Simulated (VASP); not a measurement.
The cell holds one Sn (diamond) (110) slab, with vacuum along c, ions free to move until forces fall under 0.03 eV/Å, no reconstruction beyond this cell, dipole correction on. The relaxation kept the symmetry of the ideal cut, so the two atoms of each surface layer stay level; a buckled surface, which may lie lower and have other surface bands, was not tried.

Input:

```yaml
crystal:
  lattice:
    - [6.65547, 0.00000, 0.00000]
    - [0.00000, 4.70613, 0.00000]
    - [0.00000, 0.00000, 24.79708]
  atoms:
    - { symbol: Sn, position: [0.62488, 0.50000, 0.64237] }
    - { symbol: Sn, position: [0.87512, 0.00000, 0.64237] }
    - { symbol: Sn, position: [0.12557, 0.00000, 0.54820] }
    - { symbol: Sn, position: [0.37443, 0.50000, 0.54820] }
    - { symbol: Sn, position: [0.62557, 0.50000, 0.45180] }
    - { symbol: Sn, position: [0.87443, 0.00000, 0.45180] }
    - { symbol: Sn, position: [0.12488, 0.00000, 0.35763] }
    - { symbol: Sn, position: [0.37512, 0.50000, 0.35763] }
```

All values below come from PBE GGA, VASP's PBE PAW potentials (set 64) (plane waves; VASP). Run with 400 eV cut-off, 4×6×1 Γ-centred mesh, first-order Methfessel-Paxton smearing of 0.10 eV, potentials Sn_d.

Slab and bulk use different k-meshes, so the surface energy is good to a few per cent at best. Unless said otherwise, spin-orbit coupling is left out, though it shifts the bands of the heavy elements here.

Predict its surface energy, work function, band gap (on the k-mesh).

```yaml
surface_energy: 0.71 J/m²
work_function: 4.26 eV
band gap (on the k-mesh): none (metal, semimetal or under 0.01 eV)
```

The cell is a thin slab with vacuum, built from Sn (diamond, grey tin, stable below 13 °C): (110) face.
